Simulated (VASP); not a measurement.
# HfB2W with r2SCAN: from relaxation to properties, part 2 of 5

Wanted: the relaxed cell of HfB2W and its properties. The cell is invented: it takes the structure of COD entry 1511179, HfB (space group 225 there), with some of its atoms replaced by other elements, volume scaled by an estimate. It may not be a known or stable phase.

VASP 6.6.1, plane waves and PAW; the level of theory is named at each step.

So far. Step 2 (Rough relaxation of the start cell): It ends with forces that vanish by symmetry and a pressure of 0.06 GPa. The relaxed cell has a = 3.251, c = 4.569 Å (conventional setting).

## Step 3: Relaxing cell and atoms (r2SCAN)

Level of this step: r2SCAN; plane waves and PAW (W, Hf_pv, B); invented cell (VASP).

Properties are meant for the cell that this level of theory prefers, so cell and atoms are relaxed first (ISIF = 3) until forces and stress are small; EDIFFG sets the threshold.

File INCAR:

```
SYSTEM = HfB2W
PREC = Accurate
ENCUT = 420
EDIFF = 1E-06
NELM = 100
ISMEAR = -1
SIGMA = 0.05
LREAL = .FALSE.
ALGO = Normal
METAGGA = R2SCAN
LASPH = .TRUE.
NBANDS = 17
LORBIT = 11
LWAVE = .FALSE.
LCHARG = .FALSE.
KPAR = 2
IBRION = 2
NSW = 60
ISIF = 3
EDIFFG = -0.01
```

File POSCAR:

```
HfB2W
1.0
    3.2507371552      0.0000000000      0.0000000000
    0.0000000000      3.2507371552      0.0000000000
    0.0000000000      0.0000000000      4.5690623803
W Hf B
1 1 2
Direct
    0.0000000000      0.0000000000      0.5000000000
    0.5000000000      0.5000000000      0.0000000000
    0.5000000000      0.5000000000      0.5000000000
    0.0000000000      0.0000000000      0.0000000000
```

File KPOINTS:

```
Automatic mesh
0
Gamma
8 8 6
0 0 0
```

PAW data sets: W, Hf_pv and B (PBE family, release 64).

Run with:

```bash
mpirun -np 2 vasp_std
```

The log of the run:

```text
[banner, memory and clock lines left out]
running    2 mpi-ranks, on    1 nodes
 distrk:  each k-point on    1 cores,    2 groups
 distr:  one band on    1 cores,    1 groups

 POSCAR found type information on POSCAR W HfB
 POSCAR found :  3 types and       4 ions
 [... a notice as in an earlier step ...]

 LDA part: xc-table for (None), standard interpolation
 POSCAR, INCAR and KPOINTS ok, starting setup
 FFT: planning ... GRIDC
 FFT: planning ... GRID_SOFT
 FFT: planning ... GRID
 WAVECAR not read
 entering main loop
       N       E                     dE             d eps       ncg     rms          rms(c)
DAV:   1    -0.293356351817E+02   -0.29336E+02   -0.10865E+04  2048   0.109E+03
DAV:   2    -0.117986269024E+03   -0.88651E+02   -0.86105E+02  2649   0.258E+02
DAV:   3    -0.120624548344E+03   -0.26383E+01   -0.26133E+01  2834   0.354E+01
DAV:   4    -0.120648185252E+03   -0.23637E-01   -0.23604E-01  2623   0.389E+00
DAV:   5    -0.120648557969E+03   -0.37272E-03   -0.37257E-03  2872   0.413E-01    0.830E+01
DAV:   6    -0.113330077697E+03    0.73185E+01   -0.28186E+01  2716   0.245E+01    0.292E+01
DAV:   7    -0.113522814949E+03   -0.19274E+00   -0.10338E+01  2887   0.155E+01    0.305E+01
DAV:   8    -0.113085482020E+03    0.43733E+00   -0.20134E+00  2890   0.675E+00    0.470E+00
DAV:   9    -0.113098022136E+03   -0.12540E-01   -0.99584E-02  2671   0.218E+00    0.437E-01
DAV:  10    -0.113097700730E+03    0.32141E-03   -0.60409E-03  2866   0.497E-01    0.316E-01
DAV:  11    -0.113097878977E+03   -0.17825E-03   -0.22343E-04  2337   0.114E-01    0.241E-01
DAV:  12    -0.113097940378E+03   -0.61401E-04   -0.33314E-04  2923   0.112E-01    0.709E-02
DAV:  13    -0.113097939808E+03    0.57003E-06   -0.31166E-05  2500   0.382E-02    0.104E-02
DAV:  14    -0.113097941168E+03   -0.13600E-05   -0.25093E-06  1644   0.105E-02    0.146E-02
DAV:  15    -0.113097941097E+03    0.70930E-07   -0.82253E-07  1151   0.699E-03
   1 F= -.11309794E+03 E0= -.11309533E+03  d E =-.113098E+03
 curvature:   0.00 expect dE= 0.000E+00 dE for cont linesearch  0.000E+00
 trial: gam= 0.00000 g(F)=  0.000E+00 g(S)=  0.340E-03 ort = 0.000E+00 (trialstep = 0.100E+01)
 search vector abs. value=  0.340E-03
 bond charge predicted
       N       E                     dE             d eps       ncg     rms          rms(c)
DAV:   1    -0.113098309611E+03   -0.36844E-03   -0.20547E-02  2070   0.109E+00    0.466E-01
DAV:   2    -0.113097988163E+03    0.32145E-03   -0.96711E-04  2458   0.237E-01    0.157E-01
DAV:   3    -0.113097876124E+03    0.11204E-03   -0.29155E-04  2497   0.114E-01    0.783E-02
DAV:   4    -0.113097866721E+03    0.94034E-05   -0.22502E-05  2699   0.332E-02    0.705E-02
DAV:   5    -0.113097864986E+03    0.17348E-05   -0.37628E-06  2411   0.118E-02    0.397E-02
DAV:   6    -0.113097863646E+03    0.13399E-05   -0.59169E-06  2316   0.120E-02    0.805E-03
DAV:   7    -0.113097863706E+03   -0.59636E-07   -0.17394E-07  1088   0.319E-03
   2 F= -.11309786E+03 E0= -.11309526E+03  d E =0.773914E-04
 trial-energy change:    0.000077  1 .order    0.000081   -0.000340    0.000501
 step:   0.4040(harm=  0.4040)  dis= 0.00000  next Energy=  -113.098010 (dE=-0.686E-04)
 bond charge predicted
       N       E                     dE             d eps       ncg     rms          rms(c)
DAV:   1    -0.113098171485E+03   -0.30784E-03   -0.72957E-03  2048   0.651E-01    0.278E-01
DAV:   2    -0.113098055690E+03    0.11580E-03   -0.33961E-04  2454   0.141E-01    0.939E-02
DAV:   3    -0.113098015566E+03    0.40124E-04   -0.10325E-04  2484   0.678E-02    0.472E-02
DAV:   4    -0.113098012155E+03    0.34111E-05   -0.77808E-06  2610   0.197E-02    0.421E-02
DAV:   5    -0.113098011693E+03    0.46217E-06   -0.12700E-06  1333   0.706E-03
   3 F= -.11309801E+03 E0= -.11309540E+03  d E =-.705960E-04
 curvature:  -0.20 expect dE=-0.871E-06 dE for cont linesearch -0.110E-08
 trial: gam= 0.00869 g(F)=  0.326E-64 g(S)=  0.431E-05 ort = 0.136E-05 (trialstep = 0.881E+00)
 search vector abs. value=  0.436E-05
 reached required accuracy - stopping structural energy minimisation
```

Run time: 4.1 min. Hardware: 2 MPI ranks of AMD EPYC 7R43, shared host; peak memory 0.29 GiB; 6.7 min of CPU time.

From OUTCAR (step 3):

```text
  LATTYP: Found a simple tetragonal cell.
 ALAT       =     3.2507371552
 C/A-ratio  =     1.4055465460

The static configuration has the point symmetry D_4h.

 Found     60 irreducible k-points:

   k-points           NKPTS =     60   k-points in BZ     NKDIM =     60   number of bands    NBANDS=     17

   dimension x,y,z NGX =    24 NGY =   24 NGZ =   32
   dimension x,y,z NGXF=    48 NGYF=   48 NGZF=   64

   ENCUT  =  420.0 eV  30.87 Ry    5.56 a.u.   5.43  5.43  7.63*2*pi/ulx,y,z

   NELECT =      22.0000    total number of electrons

 E-fermi :   6.5434

 k-point     1 :       0.0000    0.0000    0.0000
  band No.  band energies     occupation
    ...
      5      -2.2330      2.00000
      6       3.0174      2.00000
      7       3.7383      2.00000
      8       5.9905      1.99997
      9       5.9905      1.99997
     10       6.8333      0.00604
     11       6.9380      0.00075
     12       7.4390      0.00000
     13       7.4390      0.00000
     14       7.9260      0.00000
    ...

 k-point     2 :       0.1250    0.0000    0.0000
  band No.  band energies     occupation
    ...
      7       3.6145      2.00000
      8       5.3816      2.00000
      9       5.5804      2.00000
     10       6.1170      1.99960
     11       6.3559      1.95406
     12       7.0798      0.00004
     13       7.1761      0.00001
     14       7.9844      0.00000
     15       9.9634      0.00000
     16      10.4523      0.00000
    ...

  Total       -0.0121597     -0.0121597      0.0078658      0.0000000     -0.0000000      0.0000000
  in kB       -0.4030172     -0.4030172      0.2607005      0.0000000     -0.0000000      0.0000000
  external PRESSURE =      -0.1817780 kB  Pullay stress =       0.0000000 kB

  energy-cutoff  :      420.00
  volume of cell :       48.34
      direct lattice vectors                 reciprocal lattice vectors
     3.251457601  0.000000000  0.000000000     0.307554372 -0.000000000 -0.000000000
     0.000000000  3.251457601 -0.000000000     0.000000000  0.307554372  0.000000000
     0.000000000  0.000000000  4.572512734     0.000000000  0.000000000  0.218698133

 POSITION                                       TOTAL-FORCE (eV/Angst)
 -----------------------------------------------------------------------------------
      0.00000      0.00000      2.28626         0.000000      0.000000      0.000000
      1.62573      1.62573     -0.00000        -0.000000      0.000000      0.000000
      1.62573      1.62573      2.28626         0.000000      0.000000      0.000000
      0.00000      0.00000      0.00000         0.000000      0.000000      0.000000
 -----------------------------------------------------------------------------------
    total drift:                                0.000000     -0.000000     -0.000000

  FREE ENERGIE OF THE ION-ELECTRON SYSTEM (eV)
  ---------------------------------------------------
  free  energy   TOTEN  =      -113.0980116931 eV

  energy  without entropy=     -113.0927898115  energy(sigma->0) =     -113.09540075

 total charge
# of ion       s       p       d       tot
------------------------------------------
    1        0.548   0.707   4.152   5.406
    2        0.338   6.636   1.902   8.876
    3        0.758   1.161   0.000   1.920
    4        0.780   1.197   0.000   1.976
--------------------------------------------------
tot          2.425   9.701   6.053  18.179

[... 2 parts as in an earlier step ...]

[... 7 further parts left out ...]
```

CONTCAR:

```
HfB2W
   1.00000000000000
     3.2514576010021785    0.0000000000000000    0.0000000000000000
     0.0000000000000000    3.2514576010021785   -0.0000000000000000
     0.0000000000000000    0.0000000000000000    4.5725127341852385
  W               Hf              B
     1     1     2
Direct
     0.0000000000000000    0.0000000000000000    0.5000000000000000
     0.5000000000000000    0.5000000000000000    0.0000000000000000
     0.5000000000000000    0.5000000000000000    0.5000000000000000
     0.0000000000000000    0.0000000000000000    0.0000000000000000
```

Little changed from the start: no atom moved by 0.005 Å and no cell edge by 0.1 %.

Numbers from this step:

```yaml
irreducible_k_points: 60
free_energy_toten: -113.0980 eV
energy_at_zero_smearing: -113.0954 eV
fermi_energy: 6.543 eV
pressure: -0.01818 GPa
scf_cycles_over_all_ionic_steps: 27
```

It ends with forces that vanish by symmetry and a pressure of -0.02 GPa.

## Step 4: Single point with fields (r2SCAN)

The relaxed cell gets a fresh self-consistent run, on a basis set for its own volume, to fix the density and to check the remaining stress.

Edit INCAR of step 3 so:

```diff
@@ -14,7 +14,5 @@
 LWAVE = .FALSE.
-LCHARG = .FALSE.
-KPAR = 2
-IBRION = 2
-NSW = 60
-ISIF = 3
-EDIFFG = -0.01
+LCHARG = .TRUE.
+ISIF = 2
+LELF = .TRUE.
+LVHAR = .TRUE.
```

File POSCAR:

```
HfB2W
1.0
    3.2514576010      0.0000000000      0.0000000000
    0.0000000000      3.2514576010      0.0000000000
    0.0000000000      0.0000000000      4.5725127342
W Hf B
1 1 2
Direct
    0.0000000000      0.0000000000      0.5000000000
    0.5000000000      0.5000000000      0.0000000000
    0.5000000000      0.5000000000      0.5000000000
    0.0000000000      0.0000000000      0.0000000000
```

KPOINTS is that of step 3.

Run with:

```bash
mpirun -np 2 vasp_std
```

The log of the run:

```text
[banner, memory and clock lines left out]
running    2 mpi-ranks, on    1 nodes
 distrk:  each k-point on    2 cores,    1 groups
 distr:  one band on    1 cores,    2 groups

 POSCAR found type information on POSCAR W HfB
 POSCAR found :  3 types and       4 ions
 [... a notice as in an earlier step ...]

 LDA part: xc-table for (None), standard interpolation
|                                                                             |
|           W    W    AA    RRRRR   N    N  II  N    N   GGGG   !!!           |
|           W    W   A  A   R    R  NN   N  II  NN   N  G    G  !!!           |
|           W    W  A    A  R    R  N N  N  II  N N  N  G       !!!           |
|           W WW W  AAAAAA  RRRRR   N  N N  II  N  N N  G  GGG   !            |
|           WW  WW  A    A  R   R   N   NN  II  N   NN  G    G                |
|           W    W  A    A  R    R  N    N  II  N    N   GGGG   !!!           |
|                                                                             |
|     The number of bands has been changed from the values supplied in        |
|     The orbitals not found in the WAVECAR file will be initialized with     |
|     random numbers, which is usually adequate. For correlated               |
|     calculations, however, you should redo the groundstate calculation.     |
|     I found NBANDS = 17. Now, NBANDS = 18.                                  |
|                                                                             |

 POSCAR, INCAR and KPOINTS ok, starting setup
 FFT: planning ... GRIDC
 FFT: planning ... GRID_SOFT
 FFT: planning ... GRID
 WAVECAR not read
 entering main loop
       N       E                     dE             d eps       ncg     rms          rms(c)
DAV:   1    -0.259581498987E+02   -0.25958E+02   -0.10805E+04  2160   0.103E+03
DAV:   2    -0.117229344542E+03   -0.91271E+02   -0.88638E+02  2654   0.253E+02
DAV:   3    -0.120619218537E+03   -0.33899E+01   -0.33535E+01  2950   0.372E+01
DAV:   4    -0.120651755736E+03   -0.32537E-01   -0.32477E-01  2820   0.401E+00
DAV:   5    -0.120652117259E+03   -0.36152E-03   -0.36139E-03  2970   0.409E-01    0.828E+01
DAV:   6    -0.113326701264E+03    0.73254E+01   -0.25826E+01  2776   0.231E+01    0.291E+01
DAV:   7    -0.113525234702E+03   -0.19853E+00   -0.99747E+00  2874   0.148E+01    0.305E+01
DAV:   8    -0.113085494626E+03    0.43974E+00   -0.18876E+00  2920   0.640E+00    0.471E+00
DAV:   9    -0.113098243600E+03   -0.12749E-01   -0.97682E-02  2714   0.212E+00    0.518E-01
DAV:  10    -0.113097806418E+03    0.43718E-03   -0.56252E-03  2902   0.471E-01    0.369E-01
DAV:  11    -0.113097977064E+03   -0.17065E-03   -0.24587E-04  2684   0.111E-01    0.296E-01
DAV:  12    -0.113098045631E+03   -0.68568E-04   -0.41070E-04  2964   0.118E-01    0.705E-02
DAV:  13    -0.113098045571E+03    0.60455E-07   -0.42631E-05  2660   0.428E-02    0.113E-02
DAV:  14    -0.113098047663E+03   -0.20923E-05   -0.34223E-06  2254   0.112E-02    0.190E-02
DAV:  15    -0.113098046871E+03    0.79256E-06   -0.16632E-06  1414   0.843E-03
   1 F= -.11309805E+03 E0= -.11309544E+03  d E =-.522279E-02
```

The job ended after 2.3 min (2 MPI ranks; peak memory 0.25 GiB).

Parts of OUTCAR (step 4):

```text
  LATTYP: Found a simple tetragonal cell.
 ALAT       =     3.2514576010
 C/A-ratio  =     1.4062962816

The static configuration has the point symmetry D_4h.

 Found     60 irreducible k-points:

   k-points           NKPTS =     60   k-points in BZ     NKDIM =     60   number of bands    NBANDS=     18

   ENCUT  =  420.0 eV  30.87 Ry    5.56 a.u.   5.43  5.43  7.64*2*pi/ulx,y,z

   NELECT =      22.0000    total number of electrons

 E-fermi :   6.5433

 k-point     1 :       0.0000    0.0000    0.0000
  band No.  band energies     occupation
    ...
      5      -2.2331      2.00000
      6       3.0176      2.00000
      7       3.7383      2.00000
      8       5.9908      1.99997
      9       5.9908      1.99997
     10       6.8337      0.00599
     11       6.9380      0.00075
     12       7.4387      0.00000
     13       7.4387      0.00000
     14       7.9264      0.00000
    ...

 k-point     2 :       0.1250    0.0000    0.0000
  band No.  band energies     occupation
    ...
      7       3.6145      2.00000
      8       5.3817      2.00000
      9       5.5806      2.00000
     10       6.1173      1.99960
     11       6.3558      1.95404
     12       7.0797      0.00004
     13       7.1758      0.00001
     14       7.9845      0.00000
     15       9.9632      0.00000
     16      10.4522      0.00000
    ...

  Total       -0.0182335     -0.0182335      0.0086845      0.0000000     -0.0000000      0.0000000
  in kB       -0.6043250     -0.6043250      0.2878338      0.0000000     -0.0000000      0.0000000
  external PRESSURE =      -0.3069387 kB  Pullay stress =       0.0000000 kB

  energy-cutoff  :      420.00
  volume of cell :       48.34
      direct lattice vectors                 reciprocal lattice vectors
     3.251457601  0.000000000  0.000000000     0.307554372  0.000000000  0.000000000
     0.000000000  3.251457601  0.000000000     0.000000000  0.307554372  0.000000000
     0.000000000  0.000000000  4.572512734     0.000000000  0.000000000  0.218698133

 POSITION                                       TOTAL-FORCE (eV/Angst)
 -----------------------------------------------------------------------------------
      0.00000      0.00000      2.28626         0.000000      0.000000      0.000000
      1.62573      1.62573      0.00000         0.000000      0.000000      0.000000
      1.62573      1.62573      2.28626         0.000000      0.000000      0.000000
      0.00000      0.00000      0.00000         0.000000      0.000000      0.000000
 -----------------------------------------------------------------------------------
    total drift:                                0.000000     -0.000000     -0.000000

  FREE ENERGIE OF THE ION-ELECTRON SYSTEM (eV)
  ---------------------------------------------------
  free  energy   TOTEN  =      -113.0980468705 eV

  energy  without entropy=     -113.0928240810  energy(sigma->0) =     -113.09543548

 total charge
# of ion       s       p       d       tot
------------------------------------------
    1        0.548   0.707   4.151   5.406
    2        0.338   6.636   1.902   8.876
    3        0.758   1.161   0.000   1.920
    4        0.780   1.197   0.000   1.976
--------------------------------------------------
tot          2.425   9.701   6.053  18.178

[... 3 parts as in an earlier step ...]

[... 6 further parts left out ...]
```

This step gave:

```yaml
scf_cycles: 15
bands: 18
pressure: -0.03069 GPa
```

Valence electrons inside each PAW sphere by angular momentum. Sphere charges, by row:

```tsv
atom	s (e)	p (e)	d (e)	tot (e)
W1	0.548	0.707	4.151	5.406
Hf2	0.338	6.636	1.902	8.876
B3	0.758	1.161	0	1.92
B4	0.78	1.197	0	1.976
```

Valence density in the ac plane at fractional y = 0.000, with atoms of W and B within 0.2 Å of it. It is the smooth field of the valence electrons, not physical close to the nuclei.

Ten even steps from '0' (0.15 e/Å³) to '9' (0.87 e/Å³):
```
45775321001235775
77764210000124677
77653210000123567
66532100000012356
54432100000012344
44321100000011234
55431100000011345
76532100000012356
76543110000113456
87643211111123467
98643211111123468
98643211111123468
87643211111123467
76543110000113456
76532100000012356
55431100000011345
44321100000011234
54432100000012344
66532100000012356
77653210000123567
77764210000124677
45775321001235775
14775321001235774
```
Columns run along a (3.3 Å), rows up along c (4.6 Å). Atoms in or near the plane, at fractional coordinates: W at (0.00, 0.50), B at (0.00, 0.00).

Electrostatic potential energy in the ac plane at fractional y = 0.000, with atoms of W and B within 0.2 Å of it. With pseudopotentials it is smooth inside the atoms' cores, unlike the true potential.

Ten even steps from '_' (-31 eV) to '@' (2 eV):
```
@@**__::##%%@@@@@@@@@@@@%%##::__**
______++%%@@@@@@@@@@@@@@@@%%++____
..::++%%%%@@@@@@@@@@@@@@@@%%%%++::
####%%%%@@@@@@@@@@@@@@@@@@@@%%%%##
####%%%%@@@@@@@@@@@@@@@@@@@@%%%%##
****##%%%%@@@@@@@@@@@@@@@@%%%%##**
==++++**##%%@@@@@@@@@@@@%%##**++++
::----==**##%%@@@@@@@@%%##**==----
__....--==**%%@@@@@@@@%%**==--....
______::--++##%%@@@@%%##++--::____
______..--++##%%@@@@%%##++--..____
______..--++##%%@@@@%%##++--..____
______::--++##%%@@@@%%##++--::____
__....--==**%%@@@@@@@@%%**==--....
::----==**##%%@@@@@@@@%%##**==----
==++++**##%%@@@@@@@@@@@@%%##**++++
****##%%%%@@@@@@@@@@@@@@@@%%%%##**
####%%%%@@@@@@@@@@@@@@@@@@@@%%%%##
####%%%%@@@@@@@@@@@@@@@@@@@@%%%%##
..::++%%%%@@@@@@@@@@@@@@@@%%%%++::
______++%%@@@@@@@@@@@@@@@@%%++____
@@**__::##%%@@@@@@@@@@@@%%##::__**
@@@@....**%%@@@@@@@@@@@@%%**....@@
```
Columns run along a (3.3 Å; values clipped at the 3rd and 97th percentile), rows up along c (4.6 Å). Atoms in or near the plane, at fractional coordinates: W at (0.00, 0.50), B at (0.00, 0.00).

ELF in the ac plane at fractional y = 0.000, with atoms of W and B within 0.2 Å of it. It is the smooth field of the valence electrons, not physical close to the nuclei.

Ten even steps from '_' (0.00) to '@' (0.75):
```
__..==%%@@@@##++----++##@@@@%%==..
==++##@@@@@@##++----++##@@@@@@##++
%%%%@@@@@@%%**==----==**%%@@@@@@%%
@@@@@@@@@@##**==----==**##@@@@@@@@
%%%%%%####**++--------++**####%%%%
++++++++++====--------====++++++++
==--------------------------------
......::::::::--====--::::::::....
________....::--====--::....______
__________..::--====--::..________
__________..::--++++--::..________
__________..::--++++--::..________
__________..::--====--::..________
________....::--====--::....______
......::::::::--====--::::::::....
==--------------------------------
++++++++++====--------====++++++++
%%%%%%####**++--------++**####%%%%
@@@@@@@@@@##**==----==**##@@@@@@@@
%%%%@@@@@@%%**==----==**%%@@@@@@%%
==++##@@@@@@##++----++##@@@@@@##++
__..==%%@@@@##++----++##@@@@%%==..
____--%%@@@@##++----++##@@@@%%--__
```
Columns run along a (3.3 Å), rows up along c (4.6 Å). Atoms in or near the plane, at fractional coordinates: W at (0.00, 0.50), B at (0.00, 0.00).

In this run the pressure is -0.03 GPa, small enough to go on.

(Continued in part 3 of 5.)

[Lines on the potential files, build, host, timing and source positions are cut from VASP's logs without a mark.]

[Logs are printed without paths, hosts, clocks, repeated set-up lines and the standing remarks that a program may print on its own settings, such as how far it seeks lower states.]

[Hosts, paths, dates, database ids (printed as entryN), source tags and the programs' standing remarks are cut or masked in the printed files.]

[A measured line is paired with the nearest computed mode of its activity, which favours agreement.]

[In band tables of VASP the shares of atoms and orbitals are scaled to a sum of 1 inside the atoms' spheres.]
